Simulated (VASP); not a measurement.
# A VASP study of CsNi (AM05): structure first, properties next, part 2 of 2

Wanted: the relaxed cell of CsNi and its properties. The cell is generated by rule, not measured, and may not be a known phase. Left out of this account: 1 further run (elastic: elastic constants of a metal on too coarse a mesh).

VASP 6.6.1, plane waves and PAW; the level of theory is named at each step.

Still holding for the runs below: The k-mesh is coarse for a metal.

So far. Step 6 (Band structure (AM05)): Of the bands kept, 1 crosses the Fermi level on this path. Step 7 (Density of states (AM05)): The finer mesh and the other smearing move the Fermi level by -0.04 eV from the 8×8×4 run, a small shift, which tests the Fermi level alone. Of the states within 0.3 eV of the Fermi level, the largest shares in the PAW spheres are Ni d 63 %. The rest lies in smaller channels or between the spheres. The relaxed cell has a = 3.367, c = 5.255 Å (conventional setting).

**8. Bands along the symmetry lines (AM05 + SOC)**

This step: AM05, spin-orbit coupling, no spin polarisation; plane waves and PAW (Cs_sv, Ni); invented cell (VASP 6.6.1).

The mesh alone shows little of the dispersion and can miss band extrema, so KPOINTS_OPT adds a path through the symmetry points after the self-consistent cycle. Spin-orbit coupling needs spinors and the noncollinear program, where each band holds one electron.

INCAR

```
SYSTEM = CsNi
PREC = Accurate
ENCUT = 400
EDIFF = 1E-06
NELM = 100
ISMEAR = 0
SIGMA = 0.05
LREAL = .FALSE.
ALGO = Normal
GGA = AM
LNONCOLLINEAR = .TRUE.
MAGMOM = 0 0 0 0 0 0
NBANDS = 30
GGA_COMPAT = .FALSE.
LASPH = .TRUE.
LSORBIT = .TRUE.
LMAXMIX = 4
LORBIT = 11
LWAVE = .FALSE.
LCHARG = .FALSE.
```

POSCAR

```
CsNi
1.0
    3.3669874878      0.0000000000      0.0000000000
   -1.6834937439      2.9158967003      0.0000000000
    0.0000000000      0.0000000000      5.2547366301
Cs Ni
1 1
Direct
    0.0000000000      0.0000000000      0.5000000000
    0.0000000000      0.0000000000      0.0000000000
```

KPOINTS

```
Automatic mesh
0
Gamma
6 6 4
0 0 0
```

KPOINTS_OPT

```
Line mode
16
Line-mode
Reciprocal
  0.00000000   0.00000000   0.00000000 GAMMA
  0.50000000   0.00000000   0.00000000 M

  0.50000000   0.00000000   0.00000000 M
  0.33333333   0.33333333   0.00000000 K

  0.33333333   0.33333333   0.00000000 K
  0.00000000   0.00000000   0.00000000 GAMMA

  0.00000000   0.00000000   0.00000000 GAMMA
  0.00000000   0.00000000   0.50000000 A

  0.00000000   0.00000000   0.50000000 A
  0.50000000   0.00000000   0.50000000 L

  0.50000000   0.00000000   0.50000000 L
  0.33333333   0.33333333   0.50000000 H

  0.33333333   0.33333333   0.50000000 H
  0.00000000   0.00000000   0.50000000 A

  0.50000000   0.00000000   0.50000000 L
  0.50000000   0.00000000   0.00000000 M

  0.33333333   0.33333333   0.00000000 K
  0.33333333   0.33333333   0.50000000 H
```

PAW data sets: Cs_sv and Ni (PBE family, release 64).

Command:

```console
$ mpirun -np 1 vasp_ncl
```

The job ended after 79 s (1 MPI rank of Intel Xeon 6975P-C (Granite Rapids), shared host; peak memory 0.25 GiB).

This run has no spin polarisation, although Ni can carry a moment. Its electron count is odd, so without a moment it is a metal by construction. LASPH is switched on together with spin-orbit coupling, so the change from the scalar run holds both.

This step gave:

- bands: 30
- irreducible k-points: 21
- free energy (TOTEN): -3.926 eV
- energy at zero smearing: -3.925 eV
- Fermi energy: 4.667 eV
- pressure: -0.2099 GPa

On-site spin-orbit energy by atom:

```
atom  on-site spin-orbit energy (eV)
 Cs1                          -0.341
 Ni2                          -0.017
```

The electronic bands at the labelled points (eV, zero at the Fermi level; # counts the bands kept):

```
          point    #11    #12    #13    #14    #15    #16   #17   #18
              Γ  -1.03  -1.03  -0.85  -0.85  -0.75  -0.75  1.70  1.70
0.47 of the way  -1.07  -1.07  -0.94  -0.94  -0.61  -0.61  1.78  1.78
              M  -1.13  -1.13  -0.36  -0.36   0.51   0.51  1.29  1.29
0.47 of the way  -1.24  -1.24  -0.58  -0.58   1.23   1.23  1.81  1.81
              K  -0.98  -0.98  -0.85  -0.85   1.67   1.67  3.03  3.03
0.53 of the way  -1.12  -1.12  -0.99  -0.99  -0.51  -0.51  2.67  2.67
              Γ  -1.03  -1.03  -0.85  -0.85  -0.75  -0.75  1.70  1.70
0.53 of the way  -0.93  -0.93  -0.79  -0.79  -0.74  -0.74  1.41  1.41
              A  -0.74  -0.74  -0.72  -0.72   0.40   0.40  0.96  0.96
0.53 of the way  -0.84  -0.84  -0.56  -0.56   0.32   0.32  1.30  1.30
              L  -0.89  -0.89  -0.46  -0.46  -0.34  -0.34  0.26  0.26
0.53 of the way  -0.96  -0.96  -0.47  -0.47  -0.01  -0.01  2.20  2.20
              H  -1.05  -1.05  -0.52  -0.52   0.91   0.91  0.93  0.93
0.47 of the way  -0.88  -0.88  -0.49  -0.49   0.30   0.30  2.65  2.65
              A  -0.74  -0.74  -0.72  -0.72   0.40   0.40  0.96  0.96
      jump to L  -0.89  -0.89  -0.46  -0.46  -0.34  -0.34  0.26  0.26
0.53 of the way  -1.01  -1.01  -0.36  -0.36   0.03   0.03  0.42  0.42
              M  -1.13  -1.13  -0.36  -0.36   0.51   0.51  1.29  1.29
      jump to K  -0.98  -0.98  -0.85  -0.85   1.67   1.67  3.03  3.03
0.47 of the way  -0.99  -0.99  -0.89  -0.89   1.64   1.64  1.68  1.68
              H  -1.05  -1.05  -0.52  -0.52   0.91   0.91  0.93  0.93
```

Of the projections kept (Cs, Ni), the largest for each band there; the rest of the weight can lie on other orbitals:

```
point      #11      #12      #13      #14      #15      #16      #17      #18
    Γ  Ni 0.99  Ni 0.99  Ni 0.99  Ni 0.99  Ni 1.00  Ni 1.00  Cs 0.74  Cs 0.74
    M  Ni 0.98  Ni 0.98  Ni 1.00  Ni 1.00  Cs 0.56  Cs 0.56  Ni 0.85  Ni 0.85
    K  Ni 0.99  Ni 0.99  Ni 0.99  Ni 0.99  Ni 0.87  Ni 0.87  Ni 0.76  Ni 0.76
    Γ  Ni 0.99  Ni 0.99  Ni 0.99  Ni 0.99  Ni 1.00  Ni 1.00  Cs 0.74  Cs 0.74
    A  Ni 1.00  Ni 1.00  Ni 0.99  Ni 0.99  Ni 0.83  Ni 0.83  Cs 0.70  Cs 0.70
    L  Ni 0.99  Ni 0.99  Ni 0.97  Ni 0.97  Ni 1.00  Ni 1.00  Cs 1.00  Cs 1.00
```

There is no gap at this level.

**9. Optical spectrum (AM05)**

This step: AM05, spin-polarised from a ferromagnetic start (one magnetic atom a cell); plane waves and PAW (Cs_sv, Ni); invented cell (VASP 6.6.1).

LOPTICS sums transitions from filled to empty bands. The mesh is finer than in the run before.

INCAR

```
SYSTEM = CsNi
PREC = Accurate
ENCUT = 400
EDIFF = 1E-06
NELM = 100
ISMEAR = 0
SIGMA = 0.05
LREAL = .FALSE.
ALGO = Normal
GGA = AM
NBANDS = 25
ISPIN = 2
MAGMOM = 0 1
LMAXMIX = 4
LORBIT = 11
LWAVE = .FALSE.
LCHARG = .FALSE.
LOPTICS = .TRUE.
NEDOS = 1500
CSHIFT = 0.1
```

POSCAR is that of step 8.

KPOINTS

```
Automatic mesh
0
Gamma
11 11 6
0 0 0
```

Command:

```console
$ mpirun -np 1 vasp_std
```

Run time: 36 s. Hardware: 1 MPI rank; peak memory 0.31 GiB.

These are independent-particle spectra without excitons or local fields, and fine structure depends on the mesh and on CSHIFT. The intraband (Drude) part is not in this spectrum.

Numbers from this step:

| Quantity | Value |
| --- | --- |
| bands | 25 |
| irreducible k-points | 64 |
| free energy (TOTEN) | -3.722 eV |
| energy at zero smearing | -3.722 eV |
| Fermi energy | 4.527 eV |
| pressure | 0.5259 GPa |

The imaginary dielectric function has structure finer than the step of the table below, so its rows give means over 0.5 eV, whole bins alone (the curve runs from 0 to 25.0 eV). Peaks (eV: height): xx 0.60: 26.3, 2.54: 7.98, 10.89: 8.56, 12.83: 6.18; zz 0.60: 36.9, 1.12: 19.6, 2.72: 23.2.

Imaginary dielectric function against photon energy; means over each step:

```
photon energy (eV)     xx     zz
               0.5   16.7   20.3
               1.0   10.8   14.3
               1.5   8.94   10.6
               2.0   5.38   6.94
               2.5   6.93   17.5
               3.0   5.01   15.7
               3.5   4.29   11.8
               4.0   4.11   9.13
               4.5   3.22   7.79
               5.0   2.69   5.08
               5.5   2.38   4.09
               6.0   1.65   3.42
               6.5   1.30   3.32
               7.0   1.28   2.39
               7.5   1.15   1.48
               8.0  0.955   1.15
               8.5  0.850   1.00
               9.0  0.858  0.615
               9.5   1.37  0.424
              10.0   3.83  0.441
              10.5   5.59  0.708
              11.0   6.91  0.664
              11.5   3.31  0.622
              12.0   1.94   1.11
              12.5   3.22   1.73
              13.0   4.49   2.06
              13.5   2.53   1.85
              14.0   2.39   2.88
              14.5   2.07   3.86
              15.0   1.57   2.92
              15.5   1.55   2.20
              16.0   1.40   1.99
              16.5   1.43   1.63
              17.0   1.02   1.15
              17.5  0.951  0.629
              18.0   1.01  0.643
              18.5  0.967  0.581
              19.0  0.680  0.531
              19.5  0.553  0.543
              20.0  0.450  0.370
              20.5  0.310  0.395
              21.0  0.432  0.317
              21.5  0.351  0.193
              22.0  0.293  0.213
              22.5  0.183  0.214
              23.0  0.198  0.243
              23.5  0.168  0.215
              24.0  0.154  0.123
              24.5  0.233  0.132
```

Table of real dielectric function by photon energy:

```
photon energy (eV)       xx       zz
                 0     25.4     31.3
                 1     5.26     17.3
                 2     3.09     11.1
                 3    0.928    -1.38
                 4    0.722    -2.00
                 5     1.06    -2.42
                 6     1.08    -2.10
                 7     1.79    -2.24
                 8     2.24   -0.996
                 9     3.42   -0.300
                10     4.74    0.755
                11    -1.33     1.09
                12    0.380     1.60
                13    -1.39     1.57
                14   -0.501     1.85
                15   -0.716  -0.0984
                16   -0.470   -0.795
                17   -0.403    -1.16
                18   -0.156   -0.406
                19   -0.362  -0.0942
                20   -0.244  -0.0703
                21   0.0471   -0.114
                22  -0.0175    0.166
                23    0.203    0.286
                24    0.326    0.261
```

At these settings, which differ from those of the relaxation, the cell is under a pressure of 0.5 GPa.

**10. Outcome**

| Item | Value |
| --- | --- |
| relaxed volume | 25.79 Å³/atom |
| relaxed conventional cell a, b, c | 3.367, 3.367, 5.255 Å; angles 90.0, 90.0, 120.0° |
| space group after relaxing, within 0.02 Å | P6/mmm (No. 191) |
| moment of the cell (11×11×6 mesh) | 0 μB |
| band gap | none, a metal |
| DOS at the Fermi level | 1.70 states/eV/cell |
| band gap (AM05 + SOC) | none, a metal |

What this shows: With AM05, CsNi relaxes to 25.79 Å³/atom in space group P6/mmm, comes out as a metal and loses the moments it was started with. Band structure (AM05): Of the bands kept, 1 crosses the Fermi level on this path. Bands along the symmetry lines (AM05 + SOC): Of the bands kept, 2 cross the Fermi level on this path (spinor bands, one electron each). LASPH was switched on together with spin-orbit coupling, so shifts put down to the coupling hold both changes. The k-sampling is coarse for a metal, so the Fermi level, moments, pressures and the shape of the cell carry errors. Only the typed magnetic starts were tried, so the magnetic ground state may differ and with it the other results. With an odd electron count and no spin the cell is a metal by construction. No search among competing phases was made. All values are for a static lattice at zero temperature.

[Lines on the potential files, build, host, timing and source positions are cut from VASP's logs without a mark.]

[Logs are printed without paths, hosts, clocks, repeated set-up lines and the standing remarks that a program may print on its own settings, such as how far it seeks lower states.]

[Hosts, paths, dates, database ids (printed as entryN), source tags and the programs' standing remarks are cut or masked in the printed files.]

[A measured line is paired with the nearest computed mode of its activity, which favours agreement.]

[In band tables of VASP the shares of atoms and orbitals are scaled to a sum of 1 inside the atoms' spheres.]
